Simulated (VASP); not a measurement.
**A slab model of 1T-SnS2 monolayer**

How does 1T-SnS2 monolayer behave as a surface?

Method: r2SCAN; plane waves and PAW (S, Sn), in VASP 6.6.1.

## Step 1: The structure

The cell holds 3 atoms: 2 S and 1 Sn. Its edges and angles: a = 3.700 Å, b = 3.700 Å, c = 19.815 Å, α = 90.0°, β = 90.0°, γ = 120.0°. Vacuum lies along c.

Structure file:

```
S Sn
1.0
     3.70000    0.00000    0.00000
    -1.85000    3.20429    0.00000
     0.00000    0.00000   19.81517
S Sn
2 1
Direct
  0.66667 0.33333 0.45420
  0.33333 0.66667 0.54580
  0.00000 0.00000 0.50000
```

## Step 2: Surface relaxation

The sheet's cell relaxes in its plane with the atoms, while the vacuum is kept.

INCAR

```
SYSTEM = SnS2
PREC = Normal
ENCUT = 400
EDIFF = 1E-05
NELM = 120
ISMEAR = -1
SIGMA = 0.05
LREAL = .FALSE.
ALGO = Normal
METAGGA = R2SCAN
LASPH = .TRUE.
NBANDS = 14
LORBIT = 11
LWAVE = .FALSE.
LCHARG = .FALSE.
KPAR = 2
IBRION = 2
NSW = 40
ISIF = 3
EDIFFG = -0.02
POTIM = 0.4
IDIPOL = 3
LDIPOL = .TRUE.
DIPOL = 0.5 0.5 0.5
LATTICE_CONSTRAINTS = .TRUE. .TRUE. .FALSE.
```

POSCAR

```
SnS2
1.0
    3.7000000000      0.0000000000      0.0000000000
   -1.8500000000      3.2042939940      0.0000000000
    0.0000000000      0.0000000000     19.8151668427
S Sn
2 1
Direct
    0.6666666667      0.3333333333      0.4541975383
    0.3333333333      0.6666666667      0.5458024617
    0.0000000000      0.0000000000      0.5000000000
```

KPOINTS

```
Automatic mesh
0
Gamma
12 12 1
0 0 0
```

PAW data sets: S and Sn (PBE family, release 64).

On the command line:

```sh
> mpirun -np 2 vasp_std
```

Log:

```text
[banner, memory and clock lines left out]
running    2 mpi-ranks, on    1 nodes
 distrk:  each k-point on    1 cores,    2 groups
 distr:  one band on    1 cores,    1 groups

 POSCAR found type information on POSCAR S Sn
 POSCAR found :  2 types and       3 ions
|                                                                             |
|               ----> ADVICE to this user running VASP <----                  |
|                                                                             |
|     You enforced a specific xc type in the INCAR file but a different       |
|     [... a line on the potential file left out ...]
|     I HOPE YOU KNOW WHAT YOU ARE DOING!                                     |
|                                                                             |

 LDA part: xc-table for (None), standard interpolation
 POSCAR, INCAR and KPOINTS ok, starting setup
 FFT: planning ... GRIDC
 FFT: planning ... GRID_SOFT
 FFT: planning ... GRID
 WAVECAR not read
 entering main loop
       N       E                     dE             d eps       ncg     rms          rms(c)
DAV:   1     0.957904865104E+02    0.95790E+02   -0.44791E+03   532   0.665E+02
DAV:   2    -0.267019137041E+02   -0.12249E+03   -0.11326E+03   920   0.144E+02
DAV:   3    -0.417264308250E+02   -0.15025E+02   -0.14832E+02   682   0.645E+01
DAV:   4    -0.421082357252E+02   -0.38180E+00   -0.38069E+00   694   0.126E+01
DAV:   5    -0.421199762672E+02   -0.11741E-01   -0.11739E-01   772   0.223E+00    0.137E+01
DAV:   6    -0.387773177780E+02    0.33427E+01   -0.13716E+00   730   0.789E+00    0.103E+01
DAV:   7    -0.386987467250E+02    0.78571E-01   -0.11791E+00   724   0.607E+00    0.151E+00
DAV:   8    -0.386473951981E+02    0.51352E-01   -0.19709E-01   628   0.274E+00    0.152E+00
DAV:   9    -0.386509851853E+02   -0.35900E-02   -0.94530E-03   676   0.633E-01    0.486E-01
DAV:  10    -0.386522697946E+02   -0.12846E-02   -0.68569E-04   708   0.191E-01    0.166E-01
DAV:  11    -0.386529378331E+02   -0.66804E-03   -0.14837E-04   706   0.817E-02    0.157E-01
DAV:  12    -0.386535029476E+02   -0.56511E-03   -0.19264E-04   682   0.963E-02    0.216E-02
DAV:  13    -0.386537851462E+02   -0.28220E-03   -0.39120E-05   676   0.368E-02    0.185E-02
DAV:  14    -0.386540823027E+02   -0.29716E-03   -0.58718E-05   640   0.420E-02    0.155E-02
DAV:  15    -0.386541565818E+02   -0.74279E-04   -0.79148E-06   630   0.193E-02    0.855E-03
DAV:  16    -0.386541913238E+02   -0.34742E-04   -0.31340E-06   488   0.150E-02    0.391E-03
DAV:  17    -0.386541991285E+02   -0.78047E-05   -0.12749E-06   542   0.107E-02
   1 F= -.38654199E+02 E0= -.38654199E+02  d E =-.386542E+02
 curvature:   0.00 expect dE= 0.000E+00 dE for cont linesearch  0.000E+00
 trial: gam= 0.00000 g(F)=  0.327E+01 g(S)=  0.925E+01 ort = 0.000E+00 (trialstep = 0.100E+01)
 search vector abs. value=  0.125E+02
 bond charge predicted
       N       E                     dE             d eps       ncg     rms          rms(c)
DAV:   1    -0.404710657042E+02   -0.18169E+01   -0.34729E+02   532   0.952E+01    0.425E+01
DAV:   2    -0.405011204506E+02   -0.30055E-01   -0.33718E+01   664   0.358E+01    0.263E+01
DAV:   3    -0.401584659720E+02    0.34265E+00   -0.15255E+00   574   0.735E+00    0.201E+01
DAV:   4    -0.397123232455E+02    0.44614E+00   -0.11584E+00   538   0.582E+00    0.464E+00
DAV:   5    -0.397159981551E+02   -0.36749E-02   -0.56105E-02   730   0.163E+00    0.134E+00
DAV:   6    -0.397196475109E+02   -0.36494E-02   -0.94761E-03   574   0.598E-01    0.429E-01
DAV:   7    -0.397223536624E+02   -0.27062E-02   -0.38413E-03   586   0.382E-01    0.720E-02
DAV:   8    -0.397226323133E+02   -0.27865E-03   -0.44824E-04   652   0.147E-01    0.607E-02
DAV:   9    -0.397228041357E+02   -0.17182E-03   -0.13559E-04   628   0.936E-02    0.514E-02
DAV:  10    -0.397229743699E+02   -0.17023E-03   -0.17911E-04   664   0.892E-02    0.447E-02
DAV:  11    -0.397231471587E+02   -0.17279E-03   -0.15437E-04   664   0.848E-02    0.218E-02
DAV:  12    -0.397232190620E+02   -0.71903E-04   -0.26325E-05   694   0.358E-02    0.738E-03
DAV:  13    -0.397232497507E+02   -0.30689E-04   -0.11387E-05   576   0.249E-02    0.367E-03
DAV:  14    -0.397232507822E+02   -0.10315E-05   -0.23158E-06   518   0.111E-02
   2 F= -.39723251E+02 E0= -.39711249E+02  d E =-.106905E+01
[... from here on, the cycles between the ionic steps are left out ...]
   3 F= -.41028458E+02 E0= -.41027165E+02  d E =-.237426E+01
   4 F= -.41030255E+02 E0= -.41029145E+02  d E =-.237606E+01
   5 F= -.41030125E+02 E0= -.41029153E+02  d E =-.237593E+01
   6 F= -.41251270E+02 E0= -.41251190E+02  d E =-.221146E+00
   7 F= -.41866084E+02 E0= -.41866084E+02  d E =-.835959E+00
   8 F= -.42047699E+02 E0= -.42047699E+02  d E =-.101757E+01
   9 F= -.42229961E+02 E0= -.42229961E+02  d E =-.119984E+01
  10 F= -.42244102E+02 E0= -.42244102E+02  d E =-.121398E+01
  11 F= -.42244282E+02 E0= -.42244282E+02  d E =-.121416E+01
  12 F= -.42242871E+02 E0= -.42242871E+02  d E =0.141084E-02
  13 F= -.42245113E+02 E0= -.42245113E+02  d E =-.830620E-03
  14 F= -.42245111E+02 E0= -.42245111E+02  d E =-.828964E-03
 curvature:  -0.38 expect dE=-0.529E-04 dE for cont linesearch -0.519E-07
 trial: gam= 0.01419 g(F)=  0.116E-03 g(S)=  0.218E-04 ort = 0.162E-04 (trialstep = 0.183E+01)
 search vector abs. value=  0.139E-03
 bond charge predicted
       N       E                     dE             d eps       ncg     rms          rms(c)
DAV:   1    -0.422452231338E+02   -0.11170E-03   -0.16924E-02   562   0.729E-01    0.834E-02
DAV:   2    -0.422452856399E+02   -0.62506E-04   -0.87898E-04   580   0.202E-01    0.387E-02
DAV:   3    -0.422452821038E+02    0.35362E-05   -0.29175E-05   592   0.413E-02
  15 F= -.42245282E+02 E0= -.42245282E+02  d E =-.170987E-03
 trial-energy change:   -0.000171  1 .order   -0.000187   -0.000253   -0.000121
 step:   3.5211(harm=  3.5211)  dis= 0.00540  next Energy=   -42.245354 (dE=-0.243E-03)
 reached required accuracy - stopping structural energy minimisation
```

It took 3.5 min on 2 MPI ranks of Intel Xeon 6975P-C (Granite Rapids), shared host; peak memory 0.41 GiB; 6.9 min of CPU time.

Lines that name or quote the potential files are left out of all logs, and their timing lines are given in words.

From OUTCAR (step 2):

```text
ion  position               nearest neighbor table
   1  0.667  0.333  0.454-   3 2.32   3 2.32   3 2.32
   2  0.333  0.667  0.546-   3 2.32   3 2.32   3 2.32
   3  0.000  0.000  0.500-   1 2.32   2 2.32   2 2.32   1 2.32   1 2.32   2 2.32

  LATTYP: Found a hexagonal cell.
 ALAT       =     3.7000000000
 C/A-ratio  =     5.3554504980

 Subroutine GETGRP returns: Found 12 space group operations
 (whereof 12 operations were pure point group operations)

The static configuration has the point symmetry D_3d.

 Found     19 irreducible k-points:

   k-points           NKPTS =     19   k-points in BZ     NKDIM =     19   number of bands    NBANDS=     14

   dimension x,y,z NGX =    18 NGY =   18 NGZ =   98
   dimension x,y,z NGXF=    36 NGYF=   36 NGZF=  196

   ENCUT  =  400.0 eV  29.40 Ry    5.42 a.u.   6.03  6.03 32.31*2*pi/ulx,y,z

   NELECT =      16.0000    total number of electrons

 k-points in reciprocal lattice and weights: Automatic mesh
   0.00000000  0.00000000  0.00000000       0.007
   0.08333333 -0.00000000  0.00000000       0.042
   0.16666667  0.00000000  0.00000000       0.042
   0.25000000  0.00000000  0.00000000       0.042
   0.33333333  0.00000000  0.00000000       0.042
   0.41666667  0.00000000  0.00000000       0.042
   0.50000000  0.00000000  0.00000000       0.021
   0.08333333  0.08333333  0.00000000       0.042
   0.16666667  0.08333333  0.00000000       0.083
[...]
0.33333333  0.25000000  0.00000000       0.083
   0.33333333  0.33333333  0.00000000       0.014

 dipolmoment           0.000000      0.000000      0.000000 electrons x Angstroem

 average (electrostatic) potential at core
       1 -97.0888       2 -97.0888       3 -56.4215

 E-fermi :  -3.0681

 k-point     1 :       0.0000    0.0000    0.0000
  band No.  band energies     occupation
    ...
      4      -4.9041      2.00000
      5      -4.5922      2.00000
      6      -4.5922      2.00000
      7      -4.1929      2.00000
      8      -4.1929      2.00000
      9      -1.1060      0.00000
     10       0.3225      0.00000
     11       1.8556      0.00000
     12       1.8556      0.00000
     13       2.9530      0.00000
    ...

 k-point     2 :       0.0833   -0.0000    0.0000
  band No.  band energies     occupation
    ...
      4      -5.1877      2.00000
      5      -4.8619      2.00000
      6      -4.8333      2.00000
      7      -4.4727      2.00000
      8      -4.1132      2.00000
      9      -0.8304      0.00000
     10       0.7208      0.00000
     11       1.7674      0.00000
     12       2.0410      0.00000
     13       3.0933      0.00000
    ...

 k-point     3 :       0.1667    0.0000    0.0000
  band No.  band energies     occupation
    ...
      4      -6.2526      2.00000
      5      -5.2746      2.00000
      6      -5.1563      2.00000
      7      -4.7749      2.00000
      8      -4.0844      2.00000
      9      -0.6653      0.00000
     10       1.2080      0.00000
     11       2.2135      0.00000
     12       2.4870      0.00000
     13       3.3662      0.00000
    ...

  Total        0.0440272      0.0440272     -0.0349385      0.0000000      0.0000000      0.0000000
  in kB        0.3063503      0.3063503     -0.2431092      0.0000000      0.0000000      0.0000000
  external PRESSURE =       0.1231971 kB  Pullay stress =       0.0000000 kB

  energy-cutoff  :      400.00
  volume of cell :      230.26
      direct lattice vectors                 reciprocal lattice vectors
     3.663045332 -0.000000000  0.000000000     0.272996894  0.157614831  0.000000000
    -1.831522666  3.172290313  0.000000000     0.000000000  0.315229661  0.000000000
     0.000000000  0.000000000 19.815166843     0.000000000  0.000000000  0.050466393

 POSITION                                       TOTAL-FORCE (eV/Angst)
 -----------------------------------------------------------------------------------
      1.83152      1.05743      8.44346        -0.000000      0.000000      0.012112
     -0.00000      2.11486     11.37171         0.000000     -0.000000     -0.012112
      1.83152      3.17229      9.90758        -0.000000      0.000000      0.000000
 -----------------------------------------------------------------------------------
    total drift:                                0.000000      0.000000     -0.000000

  FREE ENERGIE OF THE ION-ELECTRON SYSTEM (eV)
  ---------------------------------------------------
  free  energy   TOTEN  =       -42.2452821038 eV

  energy  without entropy=      -42.2452821032  energy(sigma->0) =      -42.24528210

 reached required accuracy - stopping structural energy minimisation

 vacuum level on the upper side and lower side of the slab         2.979         2.979

 total charge
# of ion       s       p       d       tot
------------------------------------------
    1        1.351   2.368   0.000   3.718
    2        1.351   2.368   0.000   3.718
    3        1.178   1.543   0.415   3.136
--------------------------------------------------
tot          3.880   6.278   0.415  10.572

[... 3 further parts left out ...]
```

CONTCAR:

```
SnS2
   1.00000000000000
     3.6630453318848999   -0.0000000000000001    0.0000000000000000
    -1.8315226659424499    3.1722903126241828    0.0000000000000000
     0.0000000000000000    0.0000000000000000   19.8151668426999983
  S               Sn
     2     1
Direct
     0.6666666667000030    0.3333333332999970    0.4261108453565695
     0.3333333332999970    0.6666666667000030    0.5738891546434307
     1.0000000000000000    1.0000000000000000    0.5000000000000000
```

The gap is read on the k-mesh alone, so it is an upper bound where the band edges lie off the mesh. The PAW data sets were made with PBE, which is usual practice but a small mismatch for other functionals. The data set Sn keeps the semicore shell frozen, which is cheaper and a little less accurate. The run keeps the 12 symmetry operations of its start, so it cannot find a distortion of lower symmetry.

Relaxation path:

```
step  energy less that of the first step (eV)  largest force (eV/Å)  pressure (GPa)  volume (Å³)
   1                                   0.0000                6.5119           11.31       234.93
   2                                  -1.0691                0.5380           -2.89       363.55
   3                                  -2.3743                1.4021           -0.25       293.25
   4                                  -2.3761                1.4817           -0.11       291.64
   5                                  -2.3759                1.5433            0.00       290.42
   6                                  -2.5971                1.5270            0.02       282.40
   7                                  -3.2119                1.1766            0.00       259.02
   8                                  -3.3935                1.1413           -0.18       215.30
   9                                  -3.5758                0.2089           -0.15       236.37
  10                                  -3.5899                0.0334           -0.17       232.22
  11                                  -3.5901                0.0940           -0.17       231.12
  12                                  -3.5887                0.0723            0.27       228.03
  13                                  -3.5909                0.0387           -0.01       229.95
  14                                  -3.5909                0.0387           -0.01       229.98
  15                                  -3.5911                0.0121            0.01       230.26
```

| cell as run | before | after | change |
| --- | --- | --- | --- |
| a (Å) | 3.700 | 3.663 | -1.0 % |
| b (Å) | 3.700 | 3.663 | -1.0 % |

The atoms that moved most (Å, along periodic axes as changes of fractional coordinates times the final cell, across vacuum about the mean position):

| atom | dx | dy | dz | length |
| --- | --- | --- | --- | --- |
| S1 | 0.000 | 0.000 | -0.557 | 0.557 |
| S2 | 0.000 | 0.000 | 0.557 | 0.557 |

Final coordinates:

```xyz
3
Lattice="3.6630 0.0000 0.0000 -1.8315 3.1723 0.0000 0.0000 0.0000 19.8152" Properties=species:S:1:pos:R:3
S     1.8315    1.0574    8.4435
S     0.0000    2.1149   11.3717
Sn    0.0000    0.0000    9.9076
```

This step gave:

```
electronic cycles              : 129
electrons                      : 16
free energy (TOTEN)            : -42.25 eV
Fermi energy                   : -3.068 eV
metallic                       : no
dipole moment                  : 0, 0, 0 e·Å
gap on the k-mesh              : 1.966 eV
least direct gap on the k-mesh : 2.216 eV
```

The run ended after 15 ionic steps, 3.591 eV below its first step, once forces and stress met EDIFFG = -0.02.

(Part 1 of 3 ends here.)

[Lines on the potential files, build, host, timing and source positions are cut from VASP's logs without a mark.]

[Logs are printed without paths, hosts, clocks, repeated set-up lines and the standing remarks that a program may print on its own settings, such as how far it seeks lower states.]

[Hosts, paths, dates, database ids (printed as entryN), source tags and the programs' standing remarks are cut or masked in the printed files.]

[Runs that stopped without an error message from VASP are left out.]

[In band tables of VASP the shares of atoms and orbitals are scaled to a sum of 1 inside the atoms' spheres.]
